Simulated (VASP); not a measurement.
Level of theory: LDA (Ceperley-Alder, Perdew-Zunger), VASP's LDA PAW potentials (set 64) (plane waves; VASP).

VASP ran on this input.

### POSCAR
```
MgSe
1
    4.1667994729     0.0000000000     0.0000000000
   -2.0833997364     3.6085539448     0.0000000000
   -0.0000000000    -0.0000000000     6.7188335181
Mg Se
2 2
Direct
  0.6666670000   0.3333330000   0.4982498148
  0.3333330000   0.6666670000   0.9982498148
  0.6666670000   0.3333330000   0.8767501852
  0.3333330000   0.6666670000   0.3767501852
```

### INCAR
```
# general
SYSTEM  = MgSe
PREC    = Accurate
ENCUT   = 400
LREAL   = .FALSE.
LASPH   = .TRUE.

# electronic loop
EDIFF   = 1E-6
NELM    = 100
ALGO    = Normal
LMAXMIX = 4

# smearing
ISMEAR  = 0
SIGMA   = 0.05

# ions
IBRION  = 2
NSW     = 60
ISIF    = 3
EDIFFG  = -0.02

# output
LWAVE   = .FALSE.
LCHARG  = .FALSE.
```

File KPOINTS:
```
Automatic mesh
0
Gamma
6 6 3
0 0 0
```

POTCAR, in this order: Mg Se (LDA.64 set). Program: vasp_std.

Output

**OSZICAR**
```
       N       E                     dE             d eps       ncg     rms          rms(c)
DAV:   1     0.564766530740E+02    0.56477E+02   -0.50561E+03   336   0.854E+02
DAV:   2    -0.125558349800E+02   -0.69032E+02   -0.64723E+02   488   0.145E+02
DAV:   3    -0.176944871414E+02   -0.51387E+01   -0.51174E+01   424   0.450E+01
DAV:   4    -0.177601562114E+02   -0.65669E-01   -0.65647E-01   420   0.600E+00
DAV:   5    -0.177608702867E+02   -0.71408E-03   -0.71391E-03   412   0.636E-01    0.437E+00
DAV:   6    -0.170678439724E+02    0.69303E+00   -0.12130E+00   380   0.538E+00    0.269E+00
DAV:   7    -0.169652387573E+02    0.10261E+00   -0.38466E-01   392   0.302E+00    0.133E+00
DAV:   8    -0.169609671165E+02    0.42716E-02   -0.12598E-02   388   0.714E-01    0.233E-01
DAV:   9    -0.169608341706E+02    0.13295E-03   -0.29641E-04   432   0.111E-01    0.139E-01
DAV:  10    -0.169608926468E+02   -0.58476E-04   -0.32385E-04   388   0.912E-02    0.417E-02
DAV:  11    -0.169608874722E+02    0.51746E-05   -0.14731E-05   400   0.215E-02    0.147E-02
DAV:  12    -0.169608874490E+02    0.23217E-07   -0.25662E-06   348   0.905E-03
   1 F= -.16960887E+02 E0= -.16960887E+02  d E =-.169609E+02
```

OUTCAR:
```
------------------------ aborting loop because EDIFF is reached ----------------------------------------
  FORCE on cell =-STRESS in cart. coord.  units (eV):
  Direction    XX          YY          ZZ          XY          YZ          ZX
  --------------------------------------------------------------------------------------
  Total       -0.0433771     -0.0433771     -0.0064476     -0.0000000      0.0000000      0.0000000
  in kB       -0.6879260     -0.6879259     -0.1022539     -0.0000000      0.0000000      0.0000000
  external PRESSURE =      -0.4927019 kB  Pullay stress =       0.0000000 kB
  volume of cell :      101.03
      direct lattice vectors                 reciprocal lattice vectors
     4.166799473  0.000000000  0.000000000     0.239992351  0.138559658  0.000000000
    -2.083399736  3.608553945  0.000000000     0.000000000  0.277119316  0.000000000
     0.000000000  0.000000000  6.718833518     0.000000000  0.000000000  0.148835359
 POSITION                                       TOTAL-FORCE (eV/Angst)
 -----------------------------------------------------------------------------------
      2.08340      1.20285      3.34766         0.000000     -0.000000     -0.017751
     -0.00000      2.40570      6.70707        -0.000000      0.000000     -0.017751
      2.08340      1.20285      5.89074         0.000000      0.000000      0.017751
     -0.00000      2.40570      2.53132        -0.000000      0.000000      0.017751
 -----------------------------------------------------------------------------------
    total drift:                               -0.000769      0.000445      0.001088
  FREE ENERGIE OF THE ION-ELECTRON SYSTEM (eV)
  ---------------------------------------------------
  free  energy   TOTEN  =       -16.9608874490 eV

  energy  without entropy=      -16.9608874490  energy(sigma->0) =      -16.96088745

 reached required accuracy - stopping structural energy minimisation
```
(Selected blocks of OUTCAR.)

The structure comes from a computed database's MgSe entry (P6_3mc); how it stands against other phases isn't given here. It was relaxed first. The start is the result of an earlier pass.
